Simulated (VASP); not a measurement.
# Cd5Au3 (R-3m) in VASP: single point with PBEsol+D4

Aim: the single point of Cd5Au3 with PBEsol+D4.

All numbers are computed with VASP 6.6.1; they aren't measurements. Logs are shortened: lines on timing, memory, paths and dates and some standing lists are left out, and cuts for length are marked.

### Step 1. The cell of the first run

It takes space group R-3m (No. 166, trigonal). The conventional cell has a = 5.944 Å, b = 5.944 Å, c = 14.251 Å, α = 90.00°, β = 90.00°, γ = 120.00°. Au (site symmetry 2/m) has 8 Cd at 2.93 to 2.97 Å and 4 Au at 2.97 Å within 3.9 Å. Cd (site symmetry -3m) has 6 Cd at 2.93 Å and 6 Au at 2.97 Å within 3.9 Å. Within 3.9 Å of Cd (site symmetry 2/m) lie 4 Au at 2.93 Å and 8 Cd at 2.93 to 2.97 Å. Cd (site symmetry -3m) has 6 Au at 2.93 Å and 6 Cd at 2.97 Å within 3.9 Å.

### Step 2. Single point, PBEsol+D4

Input file INCAR:

```
  PREC = Accurate
  ENCUT = 500
  EDIFF = 1E-6
  ISMEAR = -1
  SIGMA = 0.05
  LREAL = False
  LASPH = True
  NELM = 120
  ALGO = Normal
  ISIF = 2
  LWAVE = False
  LCHARG = True
  GGA = PS
  IVDW = 13
  LELF = True
  LVHAR = True
  NBANDS = 56
  GGA_COMPAT = False
```

Input file KPOINTS:

```
Automatic mesh
0
Gamma
  5 5 5
```

Input file POSCAR:

```
Cd5Au3
1.0
    0.0000000000      4.2032789565      4.2032789565
    4.1437606164      0.0595183400      4.1437606164
    4.2032789565      4.2032789565      0.0000000000
Au Cd
3 5
Direct
    0.0000000000      0.0000000000      0.0000000000
    0.5000000000      0.0000000000      0.0000000000
    0.5000000000      0.0000000000      0.5000000000
    0.0000000000      0.0000000000      0.5000000000
    0.0000000000      0.5000000000      0.0000000000
    0.0000000000      0.5000000000      0.5000000000
    0.5000000000      0.5000000000      0.0000000000
    0.5000000000      0.5000000000      0.5000000000
```

Potentials or basis: VASP PAW PBE potentials, release 64 (Au, Cd).

Started as:

```console
$ cat potpaw_PBE.64/Au/POTCAR potpaw_PBE.64/Cd/POTCAR > POTCAR
$ mpirun -np 1 vasp_std > vasp.out
```

OUTCAR:

```text
PREC = Accurate
   ENCUT = 500
   EDIFF = 1E-6
   ISMEAR = -1
   LREAL = False
   LASPH = True
   NELM = 120
   ISIF = 2
   GGA = PS
   IVDW = 13

 ion  position               nearest neighbor table
   1  0.000  0.000  0.000-   5 2.93   5 2.93   6 2.93   6 2.93   7 2.93   7 2.93   2 2.97   3 2.97
                             4 2.97   2 2.97   3 2.97   4 2.97
   2  0.500  0.000  0.000-   7 2.93   7 2.93   5 2.93   8 2.93   8 2.93   5 2.93   1 2.97   3 2.97
                             4 2.97   1 2.97   4 2.97   3 2.97
   3  0.500  0.000  0.500-   8 2.93   8 2.93   6 2.93   7 2.93   7 2.93   6 2.93   2 2.97   1 2.97
                             2 2.97   1 2.97   4 2.97   4 2.97
   4  0.000  0.000  0.500-   6 2.93   6 2.93   5 2.93   5 2.93   8 2.93   8 2.93   1 2.97   1 2.97
                             2 2.97   2 2.97   3 2.97   3 2.97
   5  0.000  0.500  0.000-   1 2.93   1 2.93   4 2.93   2 2.93   4 2.93   2 2.93   7 2.97   6 2.97
                             6 2.97   8 2.97   7 2.97   8 2.97
   6  0.000  0.500  0.500-   4 2.93   4 2.93   1 2.93   3 2.93   1 2.93   3 2.93   8 2.97   5 2.97
                             5 2.97   7 2.97   7 2.97   8 2.97
   7  0.500  0.500  0.000-   2 2.93   2 2.93   1 2.93   3 2.93   3 2.93   1 2.93   8 2.97   5 2.97
                             6 2.97   8 2.97   5 2.97   6 2.97
   8  0.500  0.500  0.500-   3 2.93   3 2.93   2 2.93   2 2.93   4 2.93   4 2.93   7 2.97   6 2.97
                             5 2.97   7 2.97   5 2.97   6 2.97

  LATTYP: Found a trigonal (rhomboedric) cell.
 ALAT       =     5.8604647022
 COS(alpha) =     0.4855865467

  Lattice vectors:

 A1 = (  -0.0595183401,  -4.1437606165,   4.1437606164)
 A2 = (   4.1437606164,  -4.1437606165,  -0.0595183401)
 A3 = (   4.1437606164,   0.0595183400,   4.1437606164)

Analysis of symmetry for initial positions (statically):
=====================================================================
 Subroutine PRICEL returns:
 Original cell was already a primitive cell.

 Routine SETGRP: Setting up the symmetry group for a
 trigonal (rhombohedral) supercell.

 Subroutine GETGRP returns: Found 12 space group operations
 (whereof  4 operations were pure point group operations)
 out of a pool of 12 trial point group operations.

The static configuration has the point symmetry C_2h.
 The point group associated with its full space group is D_3d.

Analysis of symmetry for dynamics (positions and initial velocities):
=====================================================================
 Subroutine PRICEL returns:
 Original cell was already a primitive cell.

 Routine SETGRP: Setting up the symmetry group for a
 trigonal (rhombohedral) supercell.

 Subroutine GETGRP returns: Found 12 space group operations
 (whereof  4 operations were pure point group operations)
 out of a pool of 12 trial point group operations.

The dynamic configuration has the point symmetry C_2h.
 The point group associated with its full space group is D_3d.

 Subroutine INISYM returns: Found 12 space group operations
 (whereof  4 operations are pure point group operations),
 and found     1 'primitive' translations

----------------------------------------------------------------------------------------

                                     Primitive cell

  volume of cell :     145.3687

  direct lattice vectors                    reciprocal lattice vectors
     0.000000000  4.203278957  4.203278957    -0.119815225  0.119815225  0.118094276
     4.143760616  0.059518340  4.143760616     0.121536175 -0.121536175  0.121536175
     4.203278957  4.203278957  0.000000000     0.118094276  0.119815225 -0.119815225

  length of vectors
     5.944334107  5.860464702  5.944334107     0.206537247  0.210506830  0.206537247

  position of ions in fractional coordinates (direct lattice)
     0.000000000  0.000000000  0.000000000
     0.500000000  0.000000000  0.000000000
     0.500000000  0.000000000  0.500000000
     0.000000000  0.000000000  0.500000000
     0.000000000  0.500000000  0.000000000
     0.000000000  0.500000000  0.500000000
     0.500000000  0.500000000  0.000000000
     0.500000000  0.500000000  0.500000000

  ion indices of the primitive-cell ions
   primitive index   ion index
                 1           1
                 2           2
                 3           3
                 4           4
                 5           5
                 6           6
                 7           7
                 8           8

----------------------------------------------------------------------------------------

 KPOINTS: Automatic mesh

Automatic generation of k-mesh.
 Grid dimensions read from file:
 generate k-points for:    5    5    5

 Generating k-lattice:

  Cartesian coordinates                     Fractional coordinates (reciprocal lattice)
    -0.023963045  0.023963045  0.023618855     0.200000000  0.000000000  0.000000000
     0.024307235 -0.024307235  0.024307235     0.000000000  0.200000000  0.000000000
     0.023618855  0.023963045 -0.023963045     0.000000000  0.000000000  0.200000000

  Length of vectors
     0.041307449  0.042101366  0.041307449

  Shift w.r.t. Gamma in fractional coordinates (k-lattice)
     0.000000000  0.000000000  0.000000000

 Subroutine IBZKPT returns following result:
 ===========================================

 Found     19 irreducible k-points:

 Following reciprocal coordinates:
            Coordinates               Weight
  0.000000  0.000000  0.000000      1.000000
  0.200000  0.000000  0.000000      6.000000
  0.400000  0.000000  0.000000      6.000000
  0.000000  0.200000  0.000000      2.000000
  0.200000  0.200000  0.000000      6.000000
  0.400000  0.200000  0.000000      6.000000
[... 11 lines left out ...]
 -0.200000  0.400000  0.200000     12.000000
 -0.400000 -0.400000  0.200000      6.000000
   k-points           NKPTS =     19   k-points in BZ     NKDIM =     19   number of bands    NBANDS=     56
   number of dos      NEDOS =    301   number of ions     NIONS =      8
   total plane-waves  NPLWV = 110592
   dimension x,y,z NGX =    48 NGY =   48 NGZ =   48
   dimension x,y,z NGXF=    96 NGYF=   96 NGZF=   96
   ions per type =               3   5
   NGX,Y,Z   is equivalent  to a cutoff of  13.42, 13.62, 13.42 a.u.
   NGXF,Y,Z  is equivalent  to a cutoff of  26.85, 27.23, 26.85 a.u.
 SYSTEM =  unknown system
   PREC   = accura    normal or accurate (medium, high low for compatibility)
   ISTART =      0    job   : 0-new  1-cont  2-samecut
   ICHARG =      2    charge: 1-file 2-atom 10-const
   ISPIN  =      1    spin polarized calculation?
   LNONCOLLINEAR =      F non collinear calculations
   LSORBIT =      F    spin-orbit coupling
   LASPH  =      T    aspherical Exc in radial PAW
   ENCUT  =  500.0 eV  36.75 Ry    6.06 a.u.  10.84 10.68 10.84*2*pi/ulx,y,z
   NELM   =    120;   NELMIN=  2; NELMDL= -5     # of ELM steps
   EDIFF  = 0.1E-05   stopping-criterion for ELM
   LREAL  =      F    real-space projection
   EDIFFG = 0.1E-04   stopping-criterion for IOM
   NSW    =      0    number of steps for IOM
   IBRION =     -1    ionic relax: 0-MD 1-quasi-New 2-CG
   NFREE  =      0    steps in history (QN), initial steepest desc. (CG)
   ISIF   =      2    stress and relaxation
   ISYM   =      2    0-nonsym 1-usesym 2-fastsym
   POTIM  = 0.5000    time-step for ionic-motion
   TEBEG  =    0.0;   TEEND  =   0.0 temperature during run
   PSTRESS=    0.0 pullay stress
   NELECT =      93.0000    total number of electrons
   NUPDOWN=      -1.0000    fix difference up-down
   EMIN   =  10.00;   EMAX   =-10.00  energy-range for DOS
   EFERMI =   0.00;   METHOD = LEGACY
   ISMEAR =    -1;   SIGMA  =   0.05  broadening in eV -4-tet -1-fermi 0-gaus
   EFERMI_NEDOS =   21; number of points for ismear=-14 and -15
   IALGO  =     38    algorithm
   IMIX   =      4    mixing-type and parameters
     AMIX     =   0.40;   BMIX     =  1.00
     AMIX_MAG =   1.60;   BMIX_MAG =  1.00
  volume/ion in A,a.u.               =      18.17       122.62
  Fermi-wavevector in a.u.,A,eV,Ry     =   1.410627  2.665699 27.073805  1.989869
  Thomas-Fermi vector in A             =   2.532561
   LORBIT       =      0    0 simple, 1 ext, 2 COOP (PROOUT), +10 PAW based schemes
   GGA     = PS    functional components
   LHFCALC =     F    Hartree Fock is set to
   AEXX    =    0.0000 exact exchange contribution
   IVDW    =    13    specifies the selected vdW correction
   LEPSILON=     F    determine dielectric tensor
   LRPA    =     F    only Hartree local field effects (RPA)
 non-spin polarized calculation
  energy-cutoff  :      500.00
  volume of cell :      145.37
 maximum number of plane-waves:      3710
 NGX is ok and might be reduce to    48
   NGX = 21   NGY = 21   NGZ = 21

 number of electron      93.0000008 magnetization

 Free energy of the ion-electron system (eV)
  ---------------------------------------------------
  ext. energy  EPLUGINS =         0.00000000
  ---------------------------------------------------
  free energy    TOTEN  =       -18.48035897 eV

  energy without entropy =      -18.46858365  energy(sigma->0) =      -18.47447131

 E-fermi :   5.8050     XC(G=0): -12.2968

 val. band max:        5.7987575673   @ k =  -0.2000   0.4000   0.0000
 cond. band min:       5.8934734260   @ k =  -0.4000   0.2000   0.0000
 fundamental gap:      0.0947158588
 Fermi energy:         5.8050281029

 k-point     1 :       0.0000    0.0000    0.0000
  band No.  band energies     occupation
      1      -4.6311      2.00000
      2      -4.3764      2.00000
      3      -4.3764      2.00000
      4      -4.2762      2.00000
      5      -4.2762      2.00000
      6      -4.2563      2.00000
[... 48 lines left out ...]
     55       9.4468      0.00000
     56      13.5590      0.00000

 k-point     2 :       0.2000    0.0000    0.0000
  band No.  band energies     occupation
      1      -4.5360      2.00000
      2      -4.2903      2.00000
      3      -4.2457      2.00000
      4      -4.1996      2.00000
      5      -4.1901      2.00000
      6      -4.0755      2.00000
[... 996 lines left out ...]
  band No.  band energies     occupation
      1      -4.0936      2.00000
      2      -3.9214      2.00000
      3      -3.9071      2.00000
      4      -3.8240      2.00000
      5      -3.7966      2.00000
      6      -3.7397      2.00000
[... 48 lines left out ...]
     55      12.0426      0.00000
     56      12.1248      0.00000

------------------------ aborting loop because EDIFF is reached ----------------------------------------

  DFT-D4 for vdW energy calculation

  Edisp (eV):   -2.54037

  FORCE on cell =-STRESS in cart. coord.  units (eV):
  Direction    XX          YY          ZZ          XY          YZ          ZX
  --------------------------------------------------------------------------------------
  -------------------------------------------------------------------------------------
  Total       0.47921     0.47921     0.47921    -0.04111    -0.04111     0.04111
  in kB       5.28165     5.28165     5.28165    -0.45314    -0.45314     0.45314
  external pressure =        5.28 kB  Pullay stress =        0.00 kB

 VOLUME and BASIS-vectors are now :
 -----------------------------------------------------------------------------
  energy-cutoff  :      500.00
  volume of cell :      145.37
      direct lattice vectors                 reciprocal lattice vectors
     0.000000000  4.203278957  4.203278957    -0.119815225  0.119815225  0.118094276
     4.143760616  0.059518340  4.143760616     0.121536175 -0.121536175  0.121536175
     4.203278957  4.203278957  0.000000000     0.118094276  0.119815225 -0.119815225

 POSITION                                       TOTAL-FORCE (eV/Angst)
 -----------------------------------------------------------------------------------
      0.00000      0.00000      0.00000        -0.000000      0.000000     -0.000000
      0.00000      2.10164      2.10164        -0.000000     -0.000000      0.000000
      2.10164      4.20328      2.10164        -0.000000      0.000000     -0.000000
      2.10164      2.10164      0.00000         0.000000      0.000000     -0.000000
      2.07188      0.02976      2.07188        -0.000000      0.000000      0.000000
      4.17352      2.13140      2.07188         0.000000     -0.000000     -0.000000
      2.07188      2.13140      4.17352         0.000000     -0.000000      0.000000
      4.17352      4.23304      4.17352         0.000000      0.000000     -0.000000
 -----------------------------------------------------------------------------------
    total drift:                                0.000000      0.000000      0.000000

  FREE ENERGIE OF THE ION-ELECTRON SYSTEM (eV)
  ---------------------------------------------------
  free  energy   TOTEN  =       -21.0207302685 eV

  energy  without entropy=      -21.0089549464  energy(sigma->0) =      -21.01484261
```

Wall time 1.7 min (1 thread of Intel Xeon 6975P-C (Granite Rapids), shared host); peak memory 0.38 GiB.

What came out:

* Free energy: -21.0207 eV
* Pressure: 0.5 GPa
* Band gap on the k mesh: zero (an odd number of electrons rules out a gap without spin polarisation)
* Dispersion energy per atom: -0.318 eV

Caveat: the PAW data sets were made with another functional, which shifts forces and pressure a little; spin-orbit coupling is left out, which moves the levels of the heavy elements.
